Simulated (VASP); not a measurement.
# Si5Sn in VASP: further runs

Runs on Si5Sn. Level: PBE. Tasks: single point.

Program: VASP 6.6.1. These are calculated values, not measurements. Logs are shortened: lines on timing, memory, paths and dates and some standing lists are left out, and cuts for length are marked.

### Step 1. The cell of the first run

The cell holds a disordered packing, 18 atoms: a = 7.521 Å, b = 6.927 Å, c = 7.218 Å, α = 89.19°, β = 90.40°, γ = 91.36°.

### Step 2. Single point, PBE

INCAR reads:

```
SYSTEM = Si5Sn
PREC = Accurate
ENCUT = 520
EDIFF = 1E-6
ISMEAR = -1
SIGMA = 0.1861
LREAL = Auto
LASPH = .True.
NELM = 100
ALGO = Normal
ISIF = 2
LWAVE = .False.
LCHARG = .True.
GGA = PE
LELF = .True.
LVHAR = .True.
ISYM = 0
NBANDS = 66
```

KPOINTS reads:

```
Automatic mesh
0
Gamma
  1 1 1
  0.25 0.25 0.25
```

POSCAR reads:

```
Si5Sn
1.0
    7.5203950000     -0.0852670000     -0.0251750000
   -0.0852670000      6.9258340000      0.0495830000
   -0.0251750000      0.0495830000      7.2173390000
Si Sn
15 3
Direct
    0.6427204305      0.3622580110      0.4924670502
    0.2362493614      0.7933372703      0.4680845026
    0.2525312583      0.5801061656      0.1945541245
    0.5557687735      0.5902887793      1.1088203270
    0.8300797677      0.2088356506      0.7607922477
    0.1966754405      0.1495353583      0.4827633692
    0.9266185726      0.8294219809      0.9865484208
   -0.0835036460      1.0308233291      0.2583271317
   -0.1585020783     -0.1154504255      0.5427159634
    0.0464938072      0.5380508531      0.9154245500
    0.5710403784      0.8052066994      0.4723990903
    0.1523803628      0.1036578122      0.9278223609
    0.7642604302      0.5868242967      0.7400425208
    0.3200477416     -0.1442644468      0.8536418015
    0.6381370318      0.9368230136      0.8312395475
    0.9369089858      0.4022749563      0.2410674744
    0.5475268288      0.1252595171      0.1651845985
    0.3641065575      0.4203672592      0.7600269729
```

Potentials or basis: VASP PAW PBE potentials, release 64 (Si, Sn_d).

Command:

```console
$ cat potpaw_PBE.64/Si/POTCAR potpaw_PBE.64/Sn_d/POTCAR > POTCAR
$ mpirun -np 1 vasp_std > vasp.out
```

OUTCAR:

```text
SYSTEM = Si5Sn
   PREC = Accurate
   ENCUT = 520
   EDIFF = 1E-6
   ISMEAR = -1
   LREAL = Auto
   LASPH = .True.
   NELM = 100
   ISIF = 2
   GGA = PE
   ISYM = 0

 ion  position               nearest neighbor table
   1  0.643  0.362  0.492-  13 2.54   5 2.62  16 2.88  18 2.90  17 2.97  11 3.13
   2  0.236  0.793  0.468-   3 2.49   6 2.50  11 2.52  14 2.89   9 3.10
   3  0.253  0.580  0.195-   4 2.37   2 2.49  10 2.55  16 2.67  14 3.13
   4  0.556  0.590  0.109-   3 2.37  11 3.04  13 3.10  18 3.12  17 3.24  16 3.31
   5  0.830  0.209  0.761-  15 2.40   1 2.62  13 2.68   9 2.76  12 2.81  10 2.99
   6  0.197  0.150  0.483-   2 2.50   8 2.77  18 3.01  16 3.15
   7  0.927  0.829  0.987-  10 2.30   8 2.43  12 2.55  15 2.56  13 2.73  14 3.12
   8  0.916  0.031  0.258-   9 2.34   7 2.43  16 2.58   6 2.77  17 2.94  12 3.01
   9  0.841  0.885  0.543-  11 2.15   8 2.34  13 2.55  15 2.63   5 2.76   2 3.10
  10  0.046  0.538  0.915-   7 2.30  13 2.49   3 2.55  16 2.65  18 2.79   5 2.99  14 3.01  12 3.13

  11  0.571  0.805  0.472-   9 2.15   2 2.52  15 2.80  13 2.85   4 3.04  17 3.12   1 3.13
  12  0.152  0.104  0.928-  14 2.23   7 2.55   5 2.81  18 2.93   8 3.01  10 3.13  17 3.42
  13  0.764  0.587  0.740-  10 2.49   1 2.54   9 2.55   5 2.68  15 2.72   7 2.73  11 2.85   4 3.10
                            18 3.20
  14  0.320  0.856  0.854-  12 2.23  15 2.45   2 2.89  10 3.01   7 3.12  18 3.13   3 3.13  17 3.37

  15  0.638  0.937  0.831-   5 2.40  14 2.45   7 2.56   9 2.63  13 2.72  11 2.80  17 2.85
  16  0.937  0.402  0.241-   8 2.58  10 2.65   3 2.67   1 2.88   6 3.15   4 3.31  17 3.51
  17  0.548  0.125  0.165-  15 2.85   8 2.94   1 2.97  11 3.12   4 3.24  14 3.37  12 3.42  16 3.51

  18  0.364  0.420  0.760-  10 2.79   1 2.90  12 2.93   6 3.01   4 3.12  14 3.13  13 3.20

IMPORTANT INFORMATION: All symmetrisations will be switched off!
NOSYMM: (Re-)initialisation of all symmetry stuff for point group C_1.

----------------------------------------------------------------------------------------

                                     Primitive cell

  volume of cell :     375.8400

  direct lattice vectors                    reciprocal lattice vectors
     7.520395000 -0.085267000 -0.025175000     0.132991782  0.001634080  0.000452666
    -0.085267000  6.925834000  0.049583000     0.001634080  0.144414123 -0.000986423
    -0.025175000  0.049583000  7.217339000     0.000452666 -0.000986423  0.138563577

  length of vectors
     7.520920502  6.926536330  7.217553221     0.133002591  0.144426736  0.138567827

  position of ions in fractional coordinates (direct lattice)
     0.642720430  0.362258011  0.492467050
     0.236249361  0.793337270  0.468084503
     0.252531258  0.580106166  0.194554125
     0.555768773  0.590288779  0.108820327
     0.830079768  0.208835651  0.760792248
     0.196675441  0.149535358  0.482763369
     0.926618573  0.829421981  0.986548421
     0.916496354  0.030823329  0.258327132
     0.841497922  0.884549574  0.542715963
     0.046493807  0.538050853  0.915424550
     0.571040378  0.805206699  0.472399090
     0.152380363  0.103657812  0.927822361
     0.764260430  0.586824297  0.740042521
     0.320047742  0.855735553  0.853641801
     0.638137032  0.936823014  0.831239547
     0.936908986  0.402274956  0.241067474
     0.547526829  0.125259517  0.165184598
     0.364106558  0.420367259  0.760026973

  ion indices of the primitive-cell ions
   primitive index   ion index
                 1           1
                 2           2
                 3           3
                 4           4
                 5           5
                 6           6
                 7           7
                 8           8
                 9           9
                10          10
                11          11
                12          12
                13          13
                14          14
                15          15
                16          16
                17          17
                18          18

----------------------------------------------------------------------------------------

 KPOINTS: Automatic mesh

Automatic generation of k-mesh.
 Grid dimensions read from file:
 generate k-points for:    1    1    1

 Generating k-lattice:

  Cartesian coordinates                     Fractional coordinates (reciprocal lattice)
     0.132991782  0.001634080  0.000452666     1.000000000  0.000000000 -0.000000000
     0.001634080  0.144414123 -0.000986423     0.000000000  1.000000000 -0.000000000
     0.000452666 -0.000986423  0.138563577    -0.000000000 -0.000000000  1.000000000

  Length of vectors
     0.133002591  0.144426736  0.138567827

  Shift w.r.t. Gamma in fractional coordinates (k-lattice)
     0.250000000  0.250000000  0.250000000

 Subroutine IBZKPT returns following result:
 ===========================================

 Found      1 irreducible k-points:

 Following reciprocal coordinates:
            Coordinates               Weight
  0.250000  0.250000  0.250000      2.000000
   k-points           NKPTS =      1   k-points in BZ     NKDIM =      1   number of bands    NBANDS=     66
   number of dos      NEDOS =    301   number of ions     NIONS =     18
   total plane-waves  NPLWV = 163296
   dimension x,y,z NGX =    56 NGY =   54 NGZ =   54
   dimension x,y,z NGXF=   112 NGYF=  108 NGZF=  108
   ions per type =              15   3
   NGX,Y,Z   is equivalent  to a cutoff of  12.38, 12.96, 12.44 a.u.
   NGXF,Y,Z  is equivalent  to a cutoff of  24.76, 25.92, 24.88 a.u.
 SYSTEM =  Si5Sn
   PREC   = accura    normal or accurate (medium, high low for compatibility)
   ISTART =      0    job   : 0-new  1-cont  2-samecut
   ICHARG =      2    charge: 1-file 2-atom 10-const
   ISPIN  =      1    spin polarized calculation?
   LNONCOLLINEAR =      F non collinear calculations
   LSORBIT =      F    spin-orbit coupling
   LASPH  =      T    aspherical Exc in radial PAW
   ENCUT  =  520.0 eV  38.22 Ry    6.18 a.u.  13.98 12.88 13.42*2*pi/ulx,y,z
   NELM   =    100;   NELMIN=  2; NELMDL= -5     # of ELM steps
   EDIFF  = 0.1E-05   stopping-criterion for ELM
   LREAL  =      T    real-space projection
   EDIFFG = 0.1E-04   stopping-criterion for IOM
   NSW    =      0    number of steps for IOM
   IBRION =     -1    ionic relax: 0-MD 1-quasi-New 2-CG
   NFREE  =      0    steps in history (QN), initial steepest desc. (CG)
   ISIF   =      2    stress and relaxation
   ISYM   =      0    0-nonsym 1-usesym 2-fastsym
   POTIM  = 0.5000    time-step for ionic-motion
   TEBEG  =    0.0;   TEEND  =   0.0 temperature during run
   PSTRESS=    0.0 pullay stress
   NELECT =     102.0000    total number of electrons
   NUPDOWN=      -1.0000    fix difference up-down
   EMIN   =  10.00;   EMAX   =-10.00  energy-range for DOS
   EFERMI =   0.00;   METHOD = LEGACY
   ISMEAR =    -1;   SIGMA  =   0.19  broadening in eV -4-tet -1-fermi 0-gaus
   EFERMI_NEDOS =   21; number of points for ismear=-14 and -15
   IALGO  =     38    algorithm
   IMIX   =      4    mixing-type and parameters
     AMIX     =   0.40;   BMIX     =  1.00
     AMIX_MAG =   1.60;   BMIX_MAG =  1.00
  volume/ion in A,a.u.               =      20.88       140.91
  Fermi-wavevector in a.u.,A,eV,Ry     =   1.059922  2.002962 15.285255  1.123435
  Thomas-Fermi vector in A             =   2.195285
   LORBIT       =      0    0 simple, 1 ext, 2 COOP (PROOUT), +10 PAW based schemes
   GGA     = PE    functional components
   LHFCALC =     F    Hartree Fock is set to
   AEXX    =    0.0000 exact exchange contribution
   IVDW    =     0    specifies the selected vdW correction
   LEPSILON=     F    determine dielectric tensor
   LRPA    =     F    only Hartree local field effects (RPA)
 non-spin polarized calculation
  energy-cutoff  :      520.00
  volume of cell :      375.84
 maximum number of plane-waves:     10128
 NGX is ok and might be reduce to    56
   NGX = 27   NGY = 25   NGZ = 27

 number of electron     102.0000018 magnetization

 Free energy of the ion-electron system (eV)
  ---------------------------------------------------
  ext. energy  EPLUGINS =         0.00000000
  ---------------------------------------------------
  free energy    TOTEN  =       -82.82328252 eV

  energy without entropy =      -82.11299175  energy(sigma->0) =      -82.46813713

 E-fermi :   6.6059     XC(G=0):  -9.8750

 val. band max:        6.3507116026   @ k =   0.2500   0.2500   0.2500
 cond. band min:       6.7811889892   @ k =   0.2500   0.2500   0.2500
 fundamental gap:      0.4304773866
 Fermi energy:         6.6059291401

 k-point     1 :       0.2500    0.2500    0.2500
  band No.  band energies     occupation
      1     -14.8478      2.00000
      2     -14.8402      2.00000
      3     -14.8333      2.00000
      4     -14.7944      2.00000
      5     -14.7941      2.00000
      6     -14.7904      2.00000
      7     -14.7782      2.00000
      8     -14.7653      2.00000
      9     -14.7517      2.00000
     10     -14.7471      2.00000
     11     -14.7282      2.00000
     12     -14.7207      2.00000
     13     -14.7093      2.00000
     14     -14.6934      2.00000
     15     -14.6835      2.00000
     16      -5.3979      2.00000
     17      -4.3243      2.00000
     18      -3.7589      2.00000
     19      -3.3934      2.00000
     20      -2.8164      2.00000
     21      -2.3948      2.00000
     22      -1.9769      2.00000
     23      -1.3383      2.00000
     24      -1.1396      2.00000
     25      -0.7462      2.00000
     26      -0.4038      2.00000
     27      -0.2370      2.00000
     28       0.1720      2.00000
     29       0.4966      2.00000
     30       0.7093      2.00000
     31       1.5116      2.00000
     32       1.7997      2.00000
     33       2.4311      2.00000
     34       2.6353      2.00000
     35       2.8472      2.00000
     36       3.1409      2.00000
     37       3.2393      2.00000
     38       3.5303      2.00000
     39       3.7226      2.00000
     40       4.0475      2.00000
     41       4.2946      1.99999
     42       4.5060      1.99997
     43       4.7442      1.99991
     44       4.9067      1.99978
     45       5.0724      1.99947
     46       5.3112      1.99810
     47       5.5432      1.99340
     48       5.7460      1.98050
     49       5.9434      1.94470
     50       6.1857      1.81073
     51       6.3507      1.59521
     52       6.7812      0.56109
     53       7.2194      0.07140
     54       7.3556      0.03499
     55       7.7143      0.00517
     56       7.8344      0.00271
     57       7.9053      0.00185
     58       8.1592      0.00047
     59       8.2220      0.00034
     60       8.3822      0.00014
     61       8.6297      0.00004
     62       8.9014      0.00001
     63       9.1901      0.00000
 [bands above 63 left out]

------------------------ aborting loop because EDIFF is reached ----------------------------------------

  FORCE on cell =-STRESS in cart. coord.  units (eV):
  Direction    XX          YY          ZZ          XY          YZ          ZX
  --------------------------------------------------------------------------------------
  -------------------------------------------------------------------------------------
  Total       -5.6031244     -0.8178051     -8.9433989     12.1721859      8.1983592      2.1675321
  in kB      -23.8856922     -3.4862408    -38.1250275     51.8891004     34.9489803      9.2400242
  external PRESSURE =     -21.8323202 kB  Pullay stress =       0.0000000 kB

 VOLUME and BASIS-vectors are now :
 -----------------------------------------------------------------------------
  energy-cutoff  :      520.00
  volume of cell :      375.84
      direct lattice vectors                 reciprocal lattice vectors
     7.520395000 -0.085267000 -0.025175000     0.132991782  0.001634080  0.000452666
    -0.085267000  6.925834000  0.049583000     0.001634080  0.144414123 -0.000986423
    -0.025175000  0.049583000  7.217339000     0.000452666 -0.000986423  0.138563577

 POSITION                                       TOTAL-FORCE (eV/Angst)
 -----------------------------------------------------------------------------------
      4.79023      2.47855      3.55608         0.488680      0.688827      0.215393
      1.69726      5.49759      3.41171         0.328274      0.524241      0.709162
      1.84477      4.00583      1.42657         0.287209      0.321888      0.029094
      4.12653      4.04625      0.80067        -0.293352     -0.171902      0.131944
      6.20557      1.41330      5.48035         0.546069     -0.130554     -0.373764
      1.45417      1.04282      3.48673         0.118447     -0.584411     -0.219487
      6.87298      5.71435      7.13805        -0.485433      1.629307      0.213529
      6.88328      0.14814      1.84289         0.513958     -0.479264     -0.244299
      6.23931      6.08140      3.93964         2.503784      0.478512      0.897532
      0.28073      3.76788      6.63244         0.694579     -0.573406     -0.005494
      4.21390      5.55146      3.43501        -2.553069     -1.644565     -0.647894
      1.11376      0.75093      6.69771        -1.105523      0.894384      0.215640
      5.67887      4.03578      5.35099        -0.625285     -0.025545     -0.940579
      2.31243      5.94172      6.19540         0.734998     -1.077552     -0.482700
      4.69824      6.47508      6.02972         0.026825     -0.621441     -0.110268
      7.00556      2.71815      1.73623        -0.496359      0.197911      0.620730
      4.10278      0.82903      1.18462        -0.575484      0.634352      0.149842
      2.68325      2.91803      5.49705        -0.108318     -0.060782     -0.158381
 -----------------------------------------------------------------------------------
    total drift:                               -0.014242      0.002206     -0.002649

  FREE ENERGIE OF THE ION-ELECTRON SYSTEM (eV)
  ---------------------------------------------------
  free  energy   TOTEN  =       -82.8232825191 eV

  energy  without entropy=      -82.1129917469  energy(sigma->0) =      -82.46813713
```

Run time: 1.7 min. Hardware: 1 thread of Intel Xeon 8259CL, shared host; peak memory 0.35 GiB.

Results:

```
Free energy   : -82.8233 eV
Pressure      : -2.2 GPa
Largest force : 3.105 eV/Å
```

Forces in eV/Å, atoms in the order of the input:
```
Si   0.489  0.689  0.215
Si   0.328  0.524  0.709
Si   0.287  0.322  0.029
Si  -0.293 -0.172  0.132
Si   0.546 -0.131 -0.374
Si   0.118 -0.584 -0.219
Si  -0.485  1.629  0.214
Si   0.514 -0.479 -0.244
Si   2.504  0.479  0.898
Si   0.695 -0.573 -0.005
Si  -2.553 -1.645 -0.648
Si  -1.106  0.894  0.216
Si  -0.625 -0.026 -0.941
Si   0.735 -1.078 -0.483
Si   0.027 -0.621 -0.110
Sn  -0.496  0.198  0.621
Sn  -0.575  0.634  0.150
Sn  -0.108 -0.061 -0.158
```

Stress tensor (GPa, compression positive):
```
-2.39  5.19  0.92
 5.19 -0.35  3.49
 0.92  3.49 -3.81
```

Caveat: the k points lie up to 0.91 Å⁻¹ apart, too coarse for converged energies, forces and pressures; the atoms stand as in a frame of molecular dynamics; spin-orbit coupling is left out, which moves the levels of the heavy elements.

### Step 3. Single point, PBE

INCAR reads:

```
ALGO = Normal
EDIFF = 1E-7
ENCUT = 520
GGA = PE
ISIF = 2
ISMEAR = -1
ISYM = 0
LASPH = True
LCHARG = False
LREAL = Auto
LWAVE = False
NBANDS = 66
NELM = 100
PREC = Accurate
SIGMA = 0.1034
```

KPOINTS is that of step 2.

POSCAR reads:

```
Si5Sn
1.0
    7.5203950000     -0.0852670000     -0.0251750000
   -0.0852670000      6.9258340000      0.0495830000
   -0.0251750000      0.0495830000      7.2173390000
Si Sn
15 3
Direct
    0.6684844167      0.4007115822      0.5241465882
    0.2143326768      0.8981806902      0.4593135132
    0.1997076685      0.6864904441      0.1675698460
    0.4870929061      0.5877730520      0.0566598039
    0.8451805735      0.1827905972      0.7025125347
    0.2228789284      0.2261788994      0.4305851989
    0.8740967708      0.8488163353      0.9822030704
    0.9570459711     -0.0125727539      0.2676773292
    0.9048645556      0.8725587348      0.5550114641
    0.0247842247      0.5361160565      0.8863615386
    0.5190234708      0.7092521528      0.4231067110
    0.1216913315      0.1220428775      0.9436206789
    0.7471628858      0.6248365308      0.7274317523
    0.3059953128      0.8392614806      0.8331404871
    0.6289639384      0.9329804627      0.7934384400
    0.9169290793      0.4020177809      0.2681236730
    0.5273061507      0.1110882070      0.1674431318
    0.3589723496      0.4024523530      0.7661155079
```

Potentials or basis: VASP PAW PBE potentials, release 64 (Si, Sn_d).

Command:

```console
$ cat potpaw_PBE.64/Si/POTCAR potpaw_PBE.64/Sn_d/POTCAR > POTCAR
$ mpirun -np 1 vasp_std > vasp.out
```

It took 1.8 min on 1 thread of Intel Xeon 8259CL, shared host; peak memory 0.36 GiB.

It converged, with:

* Free energy: -83.4026 eV
* Pressure: -1.8 GPa
* Largest force: 1.784 eV/Å

Forces on the atoms (eV/Å):
```
Si  -1.282 -1.055 -0.653
Si   0.333 -1.218  0.731
Si  -0.021 -0.230 -0.394
Si  -0.006  0.586  0.746
Si   0.797 -0.504  0.580
Si   0.749  0.409 -0.305
Si   0.272  0.039  0.512
Si   0.221  0.670 -1.231
Si  -0.161 -0.385  0.566
Si   0.138 -0.132  1.021
Si   0.000  0.769 -0.338
Si  -0.371 -0.090 -0.113
Si   0.579  0.769 -0.100
Si   0.202  0.474  0.293
Si  -1.282 -0.192  0.186
Sn   0.426  0.206 -1.281
Sn   0.005  0.366  0.354
Sn  -0.599 -0.484 -0.575
```

Stress tensor (GPa, compression positive):
```
-4.82  5.75  1.87
 5.75  0.22  3.74
 1.87  3.74 -0.83
```

Levels at points of the mesh, in eV from the Fermi level:
```csv
k point,band 49,band 50,band 51,band 52,band 53,band 54
"(0.25, 0.25, 0.25)",-0.65,-0.49,-0.20,0.19,0.62,0.84
```

Caveat: the k points lie up to 0.91 Å⁻¹ apart, too coarse for converged energies, forces and pressures; the atoms stand as in a frame of molecular dynamics; spin-orbit coupling is left out, which moves the levels of the heavy elements.
